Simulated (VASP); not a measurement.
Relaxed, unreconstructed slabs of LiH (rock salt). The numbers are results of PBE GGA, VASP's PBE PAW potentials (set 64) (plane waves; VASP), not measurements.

Slab and bulk use different k-meshes, so the surface energy is good to a few per cent at best.

### Question
Order the faces (100) [12 atoms], (110) [20 atoms] by surface energy, lowest first.

### Answer
(100) [12 atoms] (0.32 J/m²), (110) [20 atoms] (0.73 J/m²)

Runs of the series that failed, ran out of time, didn't relax or are held back are left out, and each face is given by its thickest slab.

The cell is a thin slab with vacuum, built from LiH (rock salt).
